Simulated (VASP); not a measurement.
# KCl (Sylvite): exact exchange and RPA correlation

Wanted: where the RPA puts the energy minimum of KCl (Sylvite). The scan starts from a database cell, scaled to the smallest volume of the series. The cell is of the rock-salt type, one of the forms listed for this formula. The start is a cell from a database of measured crystal structures.

Method: PBE; plane waves and PAW (K_sv_GW, Cl_GW), in the first sound run; inputs show where later runs differ, in VASP 6.6.1.

Report form: the programs' logs are mostly left out.

### 1. Set-up

Symmetry: Fm-3m, No. 225, cubic system. The conventional cell has a = 6.164 Å, b = 6.164 Å, c = 6.164 Å, α = 90.00°, β = 90.00°, γ = 90.00°. Nearest to K lie 6 Cl at 3.08 Å. Nearest to Cl lie 6 K at 3.08 Å. Farther neighbours and most contacts between anions are not listed.

Structure file:

```xyz
2
Lattice="0.0000 3.0822 3.0822 3.0822 0.0000 3.0822 3.0822 3.0822 0.0000" Properties=species:S:1:pos:R:3 pbc="T T T"
K     0.0000    0.0000    0.0000
Cl    3.0822    3.0822    3.0822
```

### 2. Orbitals, volume ratio 0.94

RPA gives no stress here, so the energy is scanned over volumes, at one cutoff and mesh. Volumes are given as ratios to a reference cell, and this first cell is that cell scaled to 0.94. Each point starts from PBE orbitals, tightly converged.

The input, INCAR:

```
SYSTEM = KCl
PREC = Accurate
ENCUT = 300
EDIFF = 1E-08
NELM = 100
ISMEAR = 0
SIGMA = 0.05
LREAL = .FALSE.
ALGO = Normal
GGA = PE
NBANDS = 14
LORBIT = 11
LWAVE = .TRUE.
LCHARG = .FALSE.
KPAR = 8
```

The input, POSCAR:

```
KCl
1.0
    0.0000000000      3.0822383035      3.0822383035
    3.0822383035      0.0000000000      3.0822383035
    3.0822383035      3.0822383035      0.0000000000
K Cl
1 1
Direct
    0.0000000000      0.0000000000      0.0000000000
    0.5000000000      0.5000000000      0.5000000000
```

The input, KPOINTS:

```
Automatic mesh
0
Gamma
4 4 4
0 0 0
```

Potentials, in the order of the species: K_sv_GW and Cl_GW (PBE family, release 64).

Launch:

```sh
mpirun -np 8 vasp_std
```

Run time: 2.2 s. Hardware: 8 MPI ranks of Intel Xeon 6975P-C (Granite Rapids), shared host; peak memory 1.2 GiB.

The gap is read on the k-mesh alone, so it is an upper bound where the band edges lie off the mesh.

A gap read on the k-mesh alone can miss the band edges.

This step gave:

```yaml
free_energy_toten: -9.241 eV
fermi_energy: -0.0651 eV
pressure: 1.868 GPa
gap_on_the_k_mesh: 5.412 eV
least_direct_gap_on_the_k_mesh: 5.412 eV
```

### 3. Exact exchange, volume ratio 0.94

This step: Hartree-Fock energy on PBE orbitals; plane waves and PAW (K_sv_GW, Cl_GW) (VASP 6.6.1).

The Hartree-Fock energy is evaluated once on these orbitals (ALGO = Eigenval, NELM = 1), without letting them relax. It uses the mesh of the correlation step, and the total energy is their sum.

The input, INCAR:

```
SYSTEM = KCl
PREC = Accurate
ENCUT = 300
ISMEAR = 0
SIGMA = 0.05
LREAL = .FALSE.
GGA = PE
NBANDS = 14
ALGO = Eigenval
NELM = 1
LHFCALC = .TRUE.
AEXX = 1
ALDAC = 0
AGGAC = 0
PRECFOCK = Normal
LWAVE = .FALSE.
LCHARG = .FALSE.
```

POSCAR is that of step 2.

KPOINTS is that of step 2.

The WAVECAR or CHGCAR of an earlier step is read.

Launch:

```sh
mpirun -np 8 vasp_std
```

It took 3.8 s on 8 MPI ranks; peak memory 0.85 GiB.

The k-mesh is coarse for unscreened exact exchange, which converges slowly with it.

Numbers from this step:

```yaml
free_energy_toten: -14.51 eV
```

The Hartree-Fock energy on these orbitals is -7.2569 eV an atom.

### 4. Empty bands, volume ratio 0.94

This step: PBE; plane waves and PAW (K_sv_GW, Cl_GW) (VASP 6.6.1).

ALGO = Exact makes the empty bands from the converged ground state in one step. LOPTICS writes the k-derivatives of the orbitals (WAVEDER), which give the long-wavelength limit of the screening.

The input, INCAR:

```
SYSTEM = KCl
PREC = Accurate
ENCUT = 300
ISMEAR = 0
SIGMA = 0.05
LREAL = .FALSE.
GGA = PE
NBANDS = 696
ALGO = Exact
NELM = 1
LWAVE = .TRUE.
LCHARG = .FALSE.
LOPTICS = .TRUE.
NEDOS = 1000
CSHIFT = 0.1
```

POSCAR is that of step 3.

KPOINTS is that of step 3.

Launch:

```sh
mpirun -np 8 vasp_std
```

Elapsed: 3 s, on 8 MPI ranks; peak memory 1 GiB; 19 s of CPU time.

WAVECAR now holds 696 bands for 16 electrons. Its independent-particle dielectric tensor has xx, yy, zz = 2.6, 2.6, 2.6 on this mesh, which isn't tested for convergence in mesh or bands and lacks local fields.

### 5. RPA correlation, volume ratio 0.94

This step: RPA correlation on PBE orbitals; plane waves and PAW (K_sv_GW, Cl_GW) (VASP 6.6.1).

The RPA correlation energy follows from the response function on imaginary frequencies; VASP computes it for a row of response cutoffs and extrapolates.

The input, INCAR:

```
SYSTEM = KCl
PREC = Accurate
ENCUT = 300
ISMEAR = 0
SIGMA = 0.05
LREAL = .FALSE.
GGA = PE
NBANDS = 696
ALGO = ACFDT
ENCUTGW = 200
NOMEGA = 12
PRECFOCK = Fast
LWAVE = .FALSE.
LCHARG = .FALSE.
```

POSCAR is that of step 4.

KPOINTS is that of step 4.

Launch:

```sh
mpirun -np 8 vasp_std
```

Wall time 2.1 min (8 MPI ranks); peak memory 1.9 GiB.

This step gave:

```
RPA correlation energy : -22.08 eV
```

Extrapolated by the program to an infinite response cutoff, the correlation energy is -11.042 eV an atom. With exact exchange the total is -18.2993 eV an atom.

### 6. Comparison: r2SCAN, volume ratio 0.94

This step: r2SCAN; plane waves and PAW (K_sv_GW, Cl_GW) (VASP 6.6.1).

For comparison the same cell is computed with r2SCAN.

The input, INCAR:

```
SYSTEM = KCl
PREC = Accurate
ENCUT = 300
EDIFF = 1E-06
NELM = 100
ISMEAR = 0
SIGMA = 0.05
LREAL = .FALSE.
ALGO = Normal
METAGGA = R2SCAN
LASPH = .TRUE.
NBANDS = 14
LWAVE = .FALSE.
LCHARG = .FALSE.
KPAR = 8
```

POSCAR is that of step 5.

KPOINTS is that of step 5.

Launch:

```sh
mpirun -np 8 vasp_std
```

Run time: 6.4 s. Hardware: 8 MPI ranks; peak memory 1.1 GiB; 46 s of CPU time.

The PAW data sets were made with PBE, which is usual practice but a small mismatch for other functionals.

This step gave:

| Quantity | Value |
| --- | --- |
| free energy (TOTEN) | -18.93 eV |
| Fermi energy | -0.4274 eV |
| pressure | 1.128 GPa |
| gap on the k-mesh | 6.065 eV |
| least direct gap on the k-mesh | 6.065 eV |

Its energy is -9.4669 eV an atom, on a zero of its own.

### 7. Orbitals for comparison: HSE06, volume ratio 0.94

This step: PBE; plane waves and PAW (K_sv_GW, Cl_GW) (VASP 6.6.1).

A hybrid converges faster from good orbitals, so a cheap PBE run writes WAVECAR first.

The input, INCAR:

```
SYSTEM = KCl
PREC = Accurate
ENCUT = 300
EDIFF = 1E-05
NELM = 100
ISMEAR = 0
SIGMA = 0.05
LREAL = .FALSE.
ALGO = Normal
GGA = PE
NBANDS = 14
LORBIT = 11
LWAVE = .TRUE.
LCHARG = .FALSE.
KPAR = 8
```

POSCAR is that of step 6.

KPOINTS is that of step 6.

Launch:

```sh
mpirun -np 8 vasp_std
```

It took 2.2 s on 8 MPI ranks; peak memory 1.2 GiB.

This step gave:

* free energy (TOTEN): -9.241 eV
* Fermi energy: -0.0602 eV
* pressure: 1.793 GPa
* gap on the k-mesh: 5.409 eV
* least direct gap on the k-mesh: 5.409 eV

The run ends at a pressure of 1.79 GPa.

### 8. Comparison: HSE06, volume ratio 0.94

This step: HSE06; plane waves and PAW (K_sv_GW, Cl_GW) (VASP 6.6.1).

For comparison the same cell is computed with HSE06.

The input, INCAR:

```
SYSTEM = KCl
PREC = Accurate
ENCUT = 300
EDIFF = 1E-06
NELM = 100
ISMEAR = 0
SIGMA = 0.05
LREAL = .FALSE.
ALGO = Normal
LHFCALC = .TRUE.
AEXX = 0.25
GGA = PE
HFSCREEN = 0.2
LASPH = .TRUE.
NBANDS = 14
PRECFOCK = Fast
LWAVE = .FALSE.
LCHARG = .FALSE.
KPAR = 8
```

POSCAR is that of step 7.

KPOINTS is that of step 7.

The run starts from files that an earlier step left in the folder.

Launch:

```sh
mpirun -np 8 vasp_std
```

The job ended after 11 s (8 MPI ranks; peak memory 1.8 GiB; 85 s of CPU time).

The k-mesh is coarse for exact exchange; levels may shift by about 0.1 eV on a finer one.

This step gave:

```
free energy (TOTEN)            : -10.34 eV
Fermi energy                   : -1.077 eV
gap on the k-mesh              : 6.761 eV
least direct gap on the k-mesh : 6.761 eV
```

Its energy is -5.1694 eV an atom, on a zero of its own.

### 9. Orbitals, volume ratio 0.97

This step: PBE; plane waves and PAW (K_sv_GW, Cl_GW) (VASP 6.6.1).

The same chain follows at a volume ratio of 0.97.

The input, INCAR:

```
SYSTEM = KCl
PREC = Accurate
ENCUT = 300
EDIFF = 1E-08
NELM = 100
ISMEAR = 0
SIGMA = 0.05
LREAL = .FALSE.
ALGO = Normal
GGA = PE
NBANDS = 14
LORBIT = 11
LWAVE = .TRUE.
LCHARG = .FALSE.
KPAR = 8
```

The input, POSCAR:

```
KCl
1.0
    0.0000000000      3.1146853016      3.1146853016
    3.1146853016      0.0000000000      3.1146853016
    3.1146853016      3.1146853016      0.0000000000
K Cl
1 1
Direct
    0.0000000000      0.0000000000      0.0000000000
    0.5000000000      0.5000000000      0.5000000000
```

KPOINTS is that of step 8.

Launch:

```sh
mpirun -np 8 vasp_std
```

Wall time 2.6 s (8 MPI ranks); peak memory 1.2 GiB.

The run ends at a pressure of 1.11 GPa.

### 10. Exact exchange, volume ratio 0.97

This step: Hartree-Fock energy on PBE orbitals; plane waves and PAW (K_sv_GW, Cl_GW) (VASP 6.6.1).

Exact exchange at this point.

The input, INCAR:

```
SYSTEM = KCl
PREC = Accurate
ENCUT = 300
ISMEAR = 0
SIGMA = 0.05
LREAL = .FALSE.
GGA = PE
NBANDS = 14
ALGO = Eigenval
NELM = 1
LHFCALC = .TRUE.
AEXX = 1
ALDAC = 0
AGGAC = 0
PRECFOCK = Normal
LWAVE = .FALSE.
LCHARG = .FALSE.
```

POSCAR is that of step 9.

KPOINTS is that of step 9.

The WAVECAR or CHGCAR of an earlier step is read.

Launch:

```sh
mpirun -np 8 vasp_std
```

Elapsed: 4.4 s, on 8 MPI ranks; peak memory 0.85 GiB; 31 s of CPU time.

The Hartree-Fock energy on these orbitals is -7.2782 eV an atom.

### 11. Empty bands, volume ratio 0.97

This step: PBE; plane waves and PAW (K_sv_GW, Cl_GW) (VASP 6.6.1).

The empty bands are made again, for the run that follows.

The input, INCAR:

```
SYSTEM = KCl
PREC = Accurate
ENCUT = 300
ISMEAR = 0
SIGMA = 0.05
LREAL = .FALSE.
GGA = PE
NBANDS = 720
ALGO = Exact
NELM = 1
LWAVE = .TRUE.
LCHARG = .FALSE.
LOPTICS = .TRUE.
NEDOS = 1000
CSHIFT = 0.1
```

POSCAR is that of step 10.

KPOINTS is that of step 10.

Launch:

```sh
mpirun -np 8 vasp_std
```

The job ended after 3.2 s (8 MPI ranks; peak memory 1 GiB).

WAVECAR now holds 720 bands for 16 electrons.

### 12. RPA correlation, volume ratio 0.97

This step: RPA correlation on PBE orbitals; plane waves and PAW (K_sv_GW, Cl_GW) (VASP 6.6.1).

RPA correlation at this point.

The input, INCAR:

```
SYSTEM = KCl
PREC = Accurate
ENCUT = 300
ISMEAR = 0
SIGMA = 0.05
LREAL = .FALSE.
GGA = PE
NBANDS = 720
ALGO = ACFDT
ENCUTGW = 200
NOMEGA = 12
PRECFOCK = Fast
LWAVE = .FALSE.
LCHARG = .FALSE.
```

POSCAR is that of step 11.

KPOINTS is that of step 11.

Launch:

```sh
mpirun -np 8 vasp_std
```

It took 2.5 min on 8 MPI ranks; peak memory 1.9 GiB.

Extrapolated by the program to an infinite response cutoff, the correlation energy is -11.023 eV an atom, +20 meV against the point before. With exact exchange the total is -18.3008 eV an atom.

### 13. Comparison: r2SCAN, volume ratio 0.97

This step: r2SCAN; plane waves and PAW (K_sv_GW, Cl_GW) (VASP 6.6.1).

The comparison at this point.

The input, INCAR:

```
SYSTEM = KCl
PREC = Accurate
ENCUT = 300
EDIFF = 1E-06
NELM = 100
ISMEAR = 0
SIGMA = 0.05
LREAL = .FALSE.
ALGO = Normal
METAGGA = R2SCAN
LASPH = .TRUE.
NBANDS = 14
LWAVE = .FALSE.
LCHARG = .FALSE.
KPAR = 8
```

POSCAR is that of step 12.

KPOINTS is that of step 12.

Launch:

```sh
mpirun -np 8 vasp_std
```

It took 9.4 s on 8 MPI ranks; peak memory 1.2 GiB.

Its energy is -9.4725 eV an atom, on a zero of its own.

### 14. Orbitals for comparison: HSE06, volume ratio 0.97

This step: PBE; plane waves and PAW (K_sv_GW, Cl_GW) (VASP 6.6.1).

Starting orbitals, as before.

The input, INCAR:

```
SYSTEM = KCl
PREC = Accurate
ENCUT = 300
EDIFF = 1E-05
NELM = 100
ISMEAR = 0
SIGMA = 0.05
LREAL = .FALSE.
ALGO = Normal
GGA = PE
NBANDS = 14
LORBIT = 11
LWAVE = .TRUE.
LCHARG = .FALSE.
KPAR = 8
```

POSCAR is that of step 13.

KPOINTS is that of step 13.

Launch:

```sh
mpirun -np 8 vasp_std
```

Elapsed: 1.8 s, on 8 MPI ranks; peak memory 1.1 GiB.

The run ends at a pressure of 1.03 GPa.

### 15. Comparison: HSE06, volume ratio 0.97

This step: HSE06; plane waves and PAW (K_sv_GW, Cl_GW) (VASP 6.6.1).

The input, INCAR:

```
SYSTEM = KCl
PREC = Accurate
ENCUT = 300
EDIFF = 1E-06
NELM = 100
ISMEAR = 0
SIGMA = 0.05
LREAL = .FALSE.
ALGO = Normal
LHFCALC = .TRUE.
AEXX = 0.25
GGA = PE
HFSCREEN = 0.2
LASPH = .TRUE.
NBANDS = 14
PRECFOCK = Fast
LWAVE = .FALSE.
LCHARG = .FALSE.
KPAR = 8
```

POSCAR is that of step 14.

KPOINTS is that of step 14.

The WAVECAR or CHGCAR of an earlier step is read.

Launch:

```sh
mpirun -np 8 vasp_std
```

Run time: 11 s. Hardware: 8 MPI ranks; peak memory 1.8 GiB.

Its energy is -5.1774 eV an atom, on a zero of its own.

### 16. Orbitals, volume ratio 1

This step: PBE; plane waves and PAW (K_sv_GW, Cl_GW) (VASP 6.6.1).

The same chain follows at a volume ratio of 1.

The input, INCAR:

```
SYSTEM = KCl
PREC = Accurate
ENCUT = 300
EDIFF = 1E-08
NELM = 100
ISMEAR = 0
SIGMA = 0.05
LREAL = .FALSE.
ALGO = Normal
GGA = PE
NBANDS = 14
LORBIT = 11
LWAVE = .TRUE.
LCHARG = .FALSE.
KPAR = 8
```

The input, POSCAR:

```
KCl
1.0
    0.0000000000      3.1464700000      3.1464700000
    3.1464700000      0.0000000000      3.1464700000
    3.1464700000      3.1464700000      0.0000000000
K Cl
1 1
Direct
    0.0000000000      0.0000000000      0.0000000000
    0.5000000000      0.5000000000      0.5000000000
```

KPOINTS is that of step 15.

Launch:

```sh
mpirun -np 8 vasp_std
```

It took 2.4 s on 8 MPI ranks; peak memory 1.2 GiB.

The run ends at a pressure of 0.48 GPa.

### 17. Exact exchange, volume ratio 1

This step: Hartree-Fock energy on PBE orbitals; plane waves and PAW (K_sv_GW, Cl_GW) (VASP 6.6.1).

The input, INCAR:

```
SYSTEM = KCl
PREC = Accurate
ENCUT = 300
ISMEAR = 0
SIGMA = 0.05
LREAL = .FALSE.
GGA = PE
NBANDS = 14
ALGO = Eigenval
NELM = 1
LHFCALC = .TRUE.
AEXX = 1
ALDAC = 0
AGGAC = 0
PRECFOCK = Normal
LWAVE = .FALSE.
LCHARG = .FALSE.
```

POSCAR is that of step 16.

KPOINTS is that of step 16.

The run starts from files that an earlier step left in the folder.

Launch:

```sh
mpirun -np 8 vasp_std
```

Elapsed: 4.4 s, on 8 MPI ranks; peak memory 0.83 GiB.

The Hartree-Fock energy on these orbitals is -7.2942 eV an atom.

### 18. Empty bands, volume ratio 1

This step: PBE; plane waves and PAW (K_sv_GW, Cl_GW) (VASP 6.6.1).

The input, INCAR:

```
SYSTEM = KCl
PREC = Accurate
ENCUT = 300
ISMEAR = 0
SIGMA = 0.05
LREAL = .FALSE.
GGA = PE
NBANDS = 752
ALGO = Exact
NELM = 1
LWAVE = .TRUE.
LCHARG = .FALSE.
LOPTICS = .TRUE.
NEDOS = 1000
CSHIFT = 0.1
```

POSCAR is that of step 17.

KPOINTS is that of step 17.

Launch:

```sh
mpirun -np 8 vasp_std
```

The job ended after 3.6 s (8 MPI ranks; peak memory 1.1 GiB).

WAVECAR now holds 752 bands for 16 electrons.

### 19. RPA correlation, volume ratio 1

This step: RPA correlation on PBE orbitals; plane waves and PAW (K_sv_GW, Cl_GW) (VASP 6.6.1).

The input, INCAR:

```
SYSTEM = KCl
PREC = Accurate
ENCUT = 300
ISMEAR = 0
SIGMA = 0.05
LREAL = .FALSE.
GGA = PE
NBANDS = 752
ALGO = ACFDT
ENCUTGW = 200
NOMEGA = 12
PRECFOCK = Fast
LWAVE = .FALSE.
LCHARG = .FALSE.
```

POSCAR is that of step 18.

KPOINTS is that of step 18.

Launch:

```sh
mpirun -np 8 vasp_std
```

It took 2.2 min on 8 MPI ranks; peak memory 2 GiB; 18 min of CPU time.

Extrapolated by the program to an infinite response cutoff, the correlation energy is -11.007 eV an atom, +16 meV against the point before. With exact exchange the total is -18.3013 eV an atom.

### 20. Comparison: r2SCAN, volume ratio 1

This step: r2SCAN; plane waves and PAW (K_sv_GW, Cl_GW) (VASP 6.6.1).

The input, INCAR:

```
SYSTEM = KCl
PREC = Accurate
ENCUT = 300
EDIFF = 1E-06
NELM = 100
ISMEAR = 0
SIGMA = 0.05
LREAL = .FALSE.
ALGO = Normal
METAGGA = R2SCAN
LASPH = .TRUE.
NBANDS = 14
LWAVE = .FALSE.
LCHARG = .FALSE.
KPAR = 8
```

POSCAR is that of step 19.

KPOINTS is that of step 19.

Launch:

```sh
mpirun -np 8 vasp_std
```

Elapsed: 6.8 s, on 8 MPI ranks; peak memory 1.2 GiB; 50 s of CPU time.

Its energy is -9.4743 eV an atom, on a zero of its own.

### 21. Orbitals for comparison: HSE06, volume ratio 1

This step: PBE; plane waves and PAW (K_sv_GW, Cl_GW) (VASP 6.6.1).

The input, INCAR:

```
SYSTEM = KCl
PREC = Accurate
ENCUT = 300
EDIFF = 1E-05
NELM = 100
ISMEAR = 0
SIGMA = 0.05
LREAL = .FALSE.
ALGO = Normal
GGA = PE
NBANDS = 14
LORBIT = 11
LWAVE = .TRUE.
LCHARG = .FALSE.
KPAR = 8
```

POSCAR is that of step 20.

KPOINTS is that of step 20.

Launch:

```sh
mpirun -np 8 vasp_std
```

The job ended after 1.8 s (8 MPI ranks; peak memory 1.1 GiB; 9.5 s of CPU time).

The run ends at a pressure of 0.39 GPa.

### 22. Comparison: HSE06, volume ratio 1

This step: HSE06; plane waves and PAW (K_sv_GW, Cl_GW) (VASP 6.6.1).

The input, INCAR:

```
SYSTEM = KCl
PREC = Accurate
ENCUT = 300
EDIFF = 1E-06
NELM = 100
ISMEAR = 0
SIGMA = 0.05
LREAL = .FALSE.
ALGO = Normal
LHFCALC = .TRUE.
AEXX = 0.25
GGA = PE
HFSCREEN = 0.2
LASPH = .TRUE.
NBANDS = 14
PRECFOCK = Fast
LWAVE = .FALSE.
LCHARG = .FALSE.
KPAR = 8
```

POSCAR is that of step 21.

KPOINTS is that of step 21.

The WAVECAR or CHGCAR of an earlier step is read.

Launch:

```sh
mpirun -np 8 vasp_std
```

Run time: 11 s. Hardware: 8 MPI ranks; peak memory 1.8 GiB.

Its energy is -5.1816 eV an atom, on a zero of its own.

### 23. Orbitals, volume ratio 1.03

This step: PBE; plane waves and PAW (K_sv_GW, Cl_GW) (VASP 6.6.1).

The same chain follows at a volume ratio of 1.03.

The input, INCAR:

```
SYSTEM = KCl
PREC = Accurate
ENCUT = 300
EDIFF = 1E-08
NELM = 100
ISMEAR = 0
SIGMA = 0.05
LREAL = .FALSE.
ALGO = Normal
GGA = PE
NBANDS = 14
LORBIT = 11
LWAVE = .TRUE.
LCHARG = .FALSE.
KPAR = 8
```

The input, POSCAR:

```
KCl
1.0
    0.0000000000      3.1776251945      3.1776251945
    3.1776251945      0.0000000000      3.1776251945
    3.1776251945      3.1776251945      0.0000000000
K Cl
1 1
Direct
    0.0000000000      0.0000000000      0.0000000000
    0.5000000000      0.5000000000      0.5000000000
```

KPOINTS is that of step 22.

Launch:

```sh
mpirun -np 8 vasp_std
```

Run time: 2.2 s. Hardware: 8 MPI ranks; peak memory 1.2 GiB.

The run ends at a pressure of -0.07 GPa.

### 24. Exact exchange, volume ratio 1.03

This step: Hartree-Fock energy on PBE orbitals; plane waves and PAW (K_sv_GW, Cl_GW) (VASP 6.6.1).

The input, INCAR:

```
SYSTEM = KCl
PREC = Accurate
ENCUT = 300
ISMEAR = 0
SIGMA = 0.05
LREAL = .FALSE.
GGA = PE
NBANDS = 14
ALGO = Eigenval
NELM = 1
LHFCALC = .TRUE.
AEXX = 1
ALDAC = 0
AGGAC = 0
PRECFOCK = Normal
LWAVE = .FALSE.
LCHARG = .FALSE.
```

POSCAR is that of step 23.

KPOINTS is that of step 23.

The run starts from files that an earlier step left in the folder.

Launch:

```sh
mpirun -np 8 vasp_std
```

Elapsed: 3.6 s, on 8 MPI ranks; peak memory 0.82 GiB.

The Hartree-Fock energy on these orbitals is -7.3056 eV an atom.

### 25. Empty bands, volume ratio 1.03

This step: PBE; plane waves and PAW (K_sv_GW, Cl_GW) (VASP 6.6.1).

The input, INCAR:

```
SYSTEM = KCl
PREC = Accurate
ENCUT = 300
ISMEAR = 0
SIGMA = 0.05
LREAL = .FALSE.
GGA = PE
NBANDS = 768
ALGO = Exact
NELM = 1
LWAVE = .TRUE.
LCHARG = .FALSE.
LOPTICS = .TRUE.
NEDOS = 1000
CSHIFT = 0.1
```

POSCAR is that of step 24.

KPOINTS is that of step 24.

Launch:

```sh
mpirun -np 8 vasp_std
```

Run time: 3.4 s. Hardware: 8 MPI ranks; peak memory 1.1 GiB.

WAVECAR now holds 768 bands for 16 electrons.

### 26. RPA correlation, volume ratio 1.03

This step: RPA correlation on PBE orbitals; plane waves and PAW (K_sv_GW, Cl_GW) (VASP 6.6.1).

The input, INCAR:

```
SYSTEM = KCl
PREC = Accurate
ENCUT = 300
ISMEAR = 0
SIGMA = 0.05
LREAL = .FALSE.
GGA = PE
NBANDS = 768
ALGO = ACFDT
ENCUTGW = 200
NOMEGA = 12
PRECFOCK = Fast
LWAVE = .FALSE.
LCHARG = .FALSE.
```

POSCAR is that of step 25.

KPOINTS is that of step 25.

Launch:

```sh
mpirun -np 8 vasp_std
```

The job ended after 2.3 min (8 MPI ranks; peak memory 2.1 GiB).

Extrapolated by the program to an infinite response cutoff, the correlation energy is -10.989 eV an atom, +18 meV against the point before. With exact exchange the total is -18.2947 eV an atom.

### 27. Comparison: r2SCAN, volume ratio 1.03

This step: r2SCAN; plane waves and PAW (K_sv_GW, Cl_GW) (VASP 6.6.1).

The input, INCAR:

```
SYSTEM = KCl
PREC = Accurate
ENCUT = 300
EDIFF = 1E-06
NELM = 100
ISMEAR = 0
SIGMA = 0.05
LREAL = .FALSE.
ALGO = Normal
METAGGA = R2SCAN
LASPH = .TRUE.
NBANDS = 14
LWAVE = .FALSE.
LCHARG = .FALSE.
KPAR = 8
```

POSCAR is that of step 26.

KPOINTS is that of step 26.

Launch:

```sh
mpirun -np 8 vasp_std
```

Elapsed: 5.6 s, on 8 MPI ranks; peak memory 1.2 GiB.

Its energy is -9.4725 eV an atom, on a zero of its own.

(Continued in part 2 of 2.)

[Lines on the potential files, build, host, timing and source positions are cut from VASP's logs without a mark.]

[Logs are printed without paths, hosts, clocks, repeated set-up lines and the standing remarks that a program may print on its own settings, such as how far it seeks lower states.]

[Hosts, paths, dates, database ids (printed as entryN), source tags and the programs' standing remarks are cut or masked in the printed files.]

[Pressures printed for these runs are not shown converged in the cutoff: they can be off by several GPa and have the wrong sign.]
